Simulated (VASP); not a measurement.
# GaNiF6 (P1) in VASP: density of states with PBE

Aim: the density of states of GaNiF6 with PBE.

Program: VASP 6.6.1. These are calculated values, not measurements. Logs are shortened: lines on timing, memory, paths and dates and some standing lists are left out, and cuts for length are marked.

## 1. Starting point

The typed cell holds 8 atoms: a = 5.032 Å, b = 4.961 Å, c = 5.291 Å, α = 62.89°, β = 90.68°, γ = 61.31°.

The cell was built by a generator and needn't be a form met in nature.

## 2. Density of states, PBE

POSCAR

```
GaNiF6
1.0
    2.5826880000      4.3183970000      0.0146240000
   -2.5123390000      4.2777810000     -0.0506220000
   -2.4776890000      1.3938780000      4.4628030000
Ni Ga F
1 1 6
Direct
    0.5233960000      0.9929450000      0.5416080000
    0.0000880000      0.0193690000      0.0198520000
    0.4090080000      0.5894220000      0.2175740000
    0.9895740000      0.1299490000      0.2636450000
    0.8455130000      0.7290640000      0.2716940000
    0.5885800000      0.4345810000      0.7606060000
    0.9181900000      0.8626250000      0.6903290000
    0.2110130000      0.1827210000      0.7701930000
```

INCAR.step1

```
PREC = Accurate ; ENCUT = 520
EDIFF = 1E-7 ; ISMEAR = 1
SIGMA = 0.0415 ; LREAL = F
LASPH = T ; NELM = 100
ALGO = Fast ; ISIF = 2
LWAVE = F ; LCHARG = T
LMAXMIX = 4 ; GGA = PE
NBANDS = 42
```

KPOINTS.step1

```
Automatic mesh
0
Gamma
  4 5 4
  0.5 0.5 0
```

INCAR.step2

```
PREC = Accurate ; ENCUT = 520
EDIFF = 1E-7 ; ISMEAR = -5
SIGMA = 0.0415 ; LREAL = F
LASPH = T ; NELM = 100
ALGO = Fast ; ISIF = 2
LWAVE = F ; LCHARG = F
LMAXMIX = 4 ; GGA = PE
LORBIT = 10 ; NBANDS = 42
NEDOS = 2001 ; ICHARG = 11
```

KPOINTS.step2

```
Automatic mesh
0
Gamma
  6 8 6
```

Potentials or basis: VASP PAW PBE potentials, release 64 (Ni, Ga_d, F).

Started as:

```bash
cat potpaw_PBE.64/Ni/POTCAR potpaw_PBE.64/Ga_d/POTCAR potpaw_PBE.64/F/POTCAR > POTCAR
cp INCAR.step1 INCAR
cp KPOINTS.step1 KPOINTS
mpirun -np 1 vasp_std > vasp.out
cp INCAR.step2 INCAR
cp KPOINTS.step2 KPOINTS
mpirun -np 1 vasp_std > vasp.out
```

OUTCAR:

```text
PREC = Accurate
   ENCUT = 520
   EDIFF = 1E-7
   ISMEAR = -5
   LREAL = F
   LASPH = T
   NELM = 100
   ISIF = 2
   GGA = PE
   LORBIT = 10
   ICHARG = 11

 ion  position               nearest neighbor table
   1  0.523  0.993  0.542-   7 1.80   8 2.12   6 2.31   3 2.40   5 2.47
   2  0.000  0.019  0.020-   4 1.61   8 1.85   3 1.89   6 1.92   5 1.95   7 2.31
   3  0.409  0.589  0.218-   2 1.89   1 2.40
   4  0.990  0.130  0.264-   2 1.61
   5  0.846  0.729  0.272-   2 1.95   1 2.47
   6  0.589  0.435  0.761-   2 1.92   1 2.31
   7  0.918  0.863  0.690-   1 1.80   2 2.31
   8  0.211  0.183  0.770-   2 1.85   1 2.12

  LATTYP: Found a triclinic cell.
 ALAT       =     8.8659366892
 B/A-ratio  =     0.5675433306
 C/A-ratio  =     0.5968186189
 COS(alpha) =     0.0118127438
 COS(beta)  =     0.3485481790
 COS(gamma) =     0.8432189420

  Lattice vectors:

 A1 = (   2.5480380000,   7.2023000000,  -4.4988010000)
 A2 = (   2.5826880000,   4.3183970000,   0.0146240000)
 A3 = (   2.4776890000,  -1.3938780000,  -4.4628030000)

Analysis of symmetry for initial positions (statically):
=====================================================================
 Subroutine PRICEL returns:
 Original cell was already a primitive cell.

 Routine SETGRP: Setting up the symmetry group for a
 triclinic supercell.

 Subroutine GETGRP returns: Found  1 space group operations
 (whereof  1 operations were pure point group operations)
 out of a pool of  2 trial point group operations.

The static configuration has the point symmetry C_1 .

Analysis of symmetry for dynamics (positions and initial velocities):
=====================================================================
 Subroutine PRICEL returns:
 Original cell was already a primitive cell.

 Routine SETGRP: Setting up the symmetry group for a
 triclinic supercell.

 Subroutine GETGRP returns: Found  1 space group operations
 (whereof  1 operations were pure point group operations)
 out of a pool of  2 trial point group operations.

The dynamic configuration has the point symmetry C_1 .

 Subroutine INISYM returns: Found  1 space group operations
 (whereof  1 operations are pure point group operations),
 and found     1 'primitive' translations

----------------------------------------------------------------------------------------

                                     Primitive cell

  volume of cell :      98.5517

  direct lattice vectors                    reciprocal lattice vectors
     2.582688000  4.318397000  0.014624000     0.194430540  0.115041170  0.072014170
    -2.512339000  4.277781000 -0.050622000    -0.195346975  0.117321820 -0.145097455
    -2.477689000  1.393878000  4.462803000    -0.002852962  0.000953818  0.222192586

  length of vectors
     5.031803237  4.961231714  5.291356090     0.237115470  0.270144631  0.222212949

  position of ions in fractional coordinates (direct lattice)
     0.523396000  0.992945000  0.541608000
     0.000088000  0.019369000  0.019852000
     0.409008000  0.589422000  0.217574000
     0.989574000  0.129949000  0.263645000
     0.845513000  0.729064000  0.271694000
     0.588580000  0.434581000  0.760606000
     0.918190000  0.862625000  0.690329000
     0.211013000  0.182721000  0.770193000

  ion indices of the primitive-cell ions
   primitive index   ion index
                 1           1
                 2           2
                 3           3
                 4           4
                 5           5
                 6           6
                 7           7
                 8           8

----------------------------------------------------------------------------------------

 KPOINTS: Automatic mesh

Automatic generation of k-mesh.
 Grid dimensions read from file:
 generate k-points for:    6    8    6

 Generating k-lattice:

  Cartesian coordinates                     Fractional coordinates (reciprocal lattice)
     0.032405090  0.019173528  0.012002362     0.166666667  0.000000000  0.000000000
    -0.024418372  0.014665227 -0.018137182     0.000000000  0.125000000  0.000000000
    -0.000475494  0.000158970  0.037032098    -0.000000000  0.000000000  0.166666667

  Length of vectors
     0.039519245  0.033768079  0.037035491

  Shift w.r.t. Gamma in fractional coordinates (k-lattice)
     0.000000000  0.000000000  0.000000000

 TETIRR: Found    864 inequivalent tetrahedra from     1728

 Subroutine IBZKPT returns following result:
 ===========================================

 Found    148 irreducible k-points:

 Following reciprocal coordinates:
            Coordinates               Weight
  0.000000  0.000000  0.000000      1.000000
  0.166667  0.000000  0.000000      2.000000
  0.333333  0.000000  0.000000      2.000000
  0.500000  0.000000  0.000000      1.000000
  0.000000  0.125000 -0.000000      2.000000
  0.166667  0.125000  0.000000      2.000000
[... 16 lines left out ...]
  0.000000  0.500000 -0.000000      1.000000
  0.166667  0.500000  0.000000      2.000000
 [... further k-points ...]
   k-points           NKPTS =    148   k-points in BZ     NKDIM =    148   number of bands    NBANDS=     42
   number of dos      NEDOS =   2001   number of ions     NIONS =      8
   total plane-waves  NPLWV =  64000
   dimension x,y,z NGX =    40 NGY =   40 NGZ =   40
   dimension x,y,z NGXF=    80 NGYF=   80 NGZF=   80
   ions per type =               1   1   6
   NGX,Y,Z   is equivalent  to a cutoff of  13.22, 13.40, 12.57 a.u.
   NGXF,Y,Z  is equivalent  to a cutoff of  26.43, 26.81, 25.13 a.u.
 SYSTEM =  unknown system
   PREC   = accura    normal or accurate (medium, high low for compatibility)
   ISTART =      0    job   : 0-new  1-cont  2-samecut
   ICHARG =     11    charge: 1-file 2-atom 10-const
   ISPIN  =      1    spin polarized calculation?
   LNONCOLLINEAR =      F non collinear calculations
   LSORBIT =      F    spin-orbit coupling
   LASPH  =      T    aspherical Exc in radial PAW
   ENCUT  =  520.0 eV  38.22 Ry    6.18 a.u.   9.36  9.22  9.84*2*pi/ulx,y,z
   NELM   =    100;   NELMIN=  2; NELMDL=  0     # of ELM steps
   EDIFF  = 0.1E-06   stopping-criterion for ELM
   LREAL  =      F    real-space projection
   EDIFFG = 0.1E-05   stopping-criterion for IOM
   NSW    =      0    number of steps for IOM
   IBRION =     -1    ionic relax: 0-MD 1-quasi-New 2-CG
   NFREE  =      0    steps in history (QN), initial steepest desc. (CG)
   ISIF   =      2    stress and relaxation
   ISYM   =      2    0-nonsym 1-usesym 2-fastsym
   POTIM  = 0.5000    time-step for ionic-motion
   TEBEG  =    0.0;   TEEND  =   0.0 temperature during run
   PSTRESS=    0.0 pullay stress
   NELECT =      65.0000    total number of electrons
   NUPDOWN=      -1.0000    fix difference up-down
   EMIN   =  10.00;   EMAX   =-10.00  energy-range for DOS
   EFERMI =   0.00;   METHOD = LEGACY
   ISMEAR =    -5;   SIGMA  =   0.04  broadening in eV -4-tet -1-fermi 0-gaus
   EFERMI_NEDOS =   21; number of points for ismear=-14 and -15
   IALGO  =     68    algorithm
   IMIX   =      4    mixing-type and parameters
     AMIX     =   0.40;   BMIX     =  1.00
     AMIX_MAG =   1.60;   BMIX_MAG =  1.00
  volume/ion in A,a.u.               =      12.32        83.13
  Fermi-wavevector in a.u.,A,eV,Ry     =   1.425032  2.692920 27.629571  2.030716
  Thomas-Fermi vector in A             =   2.545460
   LORBIT       =     10    0 simple, 1 ext, 2 COOP (PROOUT), +10 PAW based schemes
   GGA     = PE    functional components
   LHFCALC =     F    Hartree Fock is set to
   AEXX    =    0.0000 exact exchange contribution
   IVDW    =     0    specifies the selected vdW correction
   LEPSILON=     F    determine dielectric tensor
   LRPA    =     F    only Hartree local field effects (RPA)
 non-spin polarized calculation
 RMM-DIIS sequential band-by-band and
 Fermi weights with tetrahedron method with Bloechl corrections
  energy-cutoff  :      520.00
  volume of cell :       98.55
 maximum number of plane-waves:      2676
 NGX is ok and might be reduce to    40

 number of electron      64.9999993 magnetization

 Free energy of the ion-electron system (eV)
  ---------------------------------------------------
  ext. energy  EPLUGINS =         0.00000000
  ---------------------------------------------------
  free energy    TOTEN  =       -30.54969755 eV

  energy without entropy =      -30.54969755  energy(sigma->0) =      -30.54969755

 E-fermi :  -0.9362     XC(G=0):  -9.7810

 val. band max:       -0.9341549126   @ k =   0.5000   0.2500   0.1667
 cond. band min:      -0.9381967038   @ k =   0.1667   0.5000   0.1667
 fundamental gap:     -0.0040417911
 Fermi energy:        -0.9361818455

 k-point     1 :       0.0000    0.0000    0.0000
  band No.  band energies     occupation
      1     -23.0055      2.00000
      2     -22.2670      2.00000
      3     -22.1287      2.00000
      4     -21.5708      2.00000
      5     -21.3140      2.00000
      6     -21.0457      2.00000
[... 34 lines left out ...]
     41      12.9270      0.00000
     42      13.6029      0.00000

 k-point     2 :       0.1667    0.0000    0.0000
  band No.  band energies     occupation
      1     -22.9833      2.00000
      2     -22.2641      2.00000
      3     -22.1353      2.00000
      4     -21.5752      2.00000
      5     -21.3228      2.00000
      6     -21.0605      2.00000
[... 979 lines left out ...]
     41      13.8997      0.00000
     42      14.2633      0.00000

 k-point    24 :       0.1667    0.5000    0.0000
  band No.  band energies     occupation
      1     -22.8700      2.00000
      2     -22.2663      2.00000
      3     -22.1650      2.00000
      4     -21.5976      2.00000
      5     -21.4165      2.00000
      6     -21.0631      2.00000
[... 34 lines left out ...]
     41      13.5300      0.00000
     42      14.2152      0.00000

 [... further k-points ...]

------------------------ aborting loop because EDIFF is reached ----------------------------------------

  FORCE on cell =-STRESS in cart. coord.  units (eV):
  Direction    XX          YY          ZZ          XY          YZ          ZX
  --------------------------------------------------------------------------------------
  -------------------------------------------------------------------------------------
  Total       -0.4674418      0.8032031      6.2813439     -2.1774693      4.0633177     -4.1832643
  in kB       -7.5993098     13.0578590    102.1172612    -35.3996218     66.0582967    -68.0082964
  external PRESSURE =      35.8586035 kB  Pullay stress =       0.0000000 kB

 VOLUME and BASIS-vectors are now :
 -----------------------------------------------------------------------------
  energy-cutoff  :      520.00
  volume of cell :       98.55
      direct lattice vectors                 reciprocal lattice vectors
     2.582688000  4.318397000  0.014624000     0.194430540  0.115041170  0.072014170
    -2.512339000  4.277781000 -0.050622000    -0.195346975  0.117321820 -0.145097455
    -2.477689000  1.393878000  4.462803000    -0.002852962  0.000953818  0.222192586

 POSITION                                       TOTAL-FORCE (eV/Angst)
 -----------------------------------------------------------------------------------
     -2.48478      7.26277      2.37448        -0.054643     -0.543465     -0.364088
     -0.09762      0.11091      0.08762         3.361634     -4.193866     -3.823970
     -0.96357      4.59095      0.94713         0.958947     -1.425936      0.747298
      1.57605      5.19676      1.18449        -3.121549      5.353110      3.965842
     -0.32113      7.14875      1.18797        -1.073396     -0.292459     -0.386895
     -1.45624      5.46096      3.38104        -0.495926      1.223571     -0.494113
     -1.50623      8.61746      3.05056        -1.202490     -0.819296      1.419539
     -1.82238      2.76643      3.43106         1.627422      0.698341     -1.063613
 -----------------------------------------------------------------------------------
    total drift:                                0.000695      0.001330     -0.000870

  FREE ENERGIE OF THE ION-ELECTRON SYSTEM (eV)
  ---------------------------------------------------
  free  energy   TOTEN  =       -30.5496975479 eV

  energy  without entropy=      -30.5496975479  energy(sigma->0) =      -30.54969755

 total charge

# of ion       s       p       d       tot
------------------------------------------
    1        0.240   0.234   8.059   8.532
    2        0.661   0.821  10.399  11.881
    3        1.746   4.278   0.000   6.024
    4        1.751   4.393   0.000   6.145
    5        1.747   4.261   0.000   6.008
    6        1.744   4.285   0.000   6.028
    7        1.750   4.261   0.000   6.011
    8        1.743   4.312   0.000   6.055
--------------------------------------------------
tot         11.382  26.845  18.458  56.685
```

Wall time 7.8 min (1 thread of Intel Xeon 6975P-C (Granite Rapids), shared host); peak memory 0.62 GiB.

What came out:

```yaml
Valence_electrons_inside_the_program's_atomic_spheres: Ni 8.53; Ga 11.88; F 6.02, 6.14, 6.01, 6.03, 6.05
```

States per cell in windows of 1 eV (zero at the Fermi level; states under -8 eV left out):
```
from (eV)  total  Ni1_d  F7_p  F3_p  F5_p  F8_p  F6_p
     -8.0   0.00   0.00  0.00  0.00  0.00  0.00  0.00
     -7.0   0.00   0.00  0.00  0.00  0.00  0.00  0.00
     -6.0   2.08   0.05  0.14  0.14  0.07  0.36  0.14
     -5.0   2.45   0.32  0.93  0.04  0.07  0.17  0.07
     -4.0   7.31   0.61  1.23  0.52  0.42  0.93  0.59
     -3.0   8.10   0.88  0.53  0.77  0.70  1.29  1.05
     -2.0  10.52   1.42  0.45  1.43  1.15  0.96  1.56
     -1.0  12.64   4.61  0.95  1.40  1.85  0.59  0.87
      0.0   2.89   1.64  0.26  0.18  0.20  0.14  0.15
      1.0   0.00   0.00  0.00  0.00  0.00  0.00  0.00
      2.0   0.00   0.00  0.00  0.00  0.00  0.00  0.00
      3.0   0.00   0.00  0.00  0.00  0.00  0.00  0.00
      4.0   0.13   0.00  0.00  0.00  0.00  0.00  0.00
      5.0   0.74   0.00  0.02  0.02  0.02  0.02  0.02
      6.0   1.15   0.01  0.04  0.04  0.04  0.04  0.04
      7.0   1.93   0.01  0.09  0.09  0.10  0.09  0.11
```

Caveat: the k mesh is coarse (spacing up to 0.37 Å⁻¹), so the values aren't converged; an odd number of electrons without spin polarisation forces a metal; a magnetic or distorted state may lie lower; the run has no spin polarisation; semilocal functionals often make such compounds metallic where correlation or magnetic order opens a gap, which also shifts bond lengths; tetrahedron occupations give inexact forces and stress in metals.
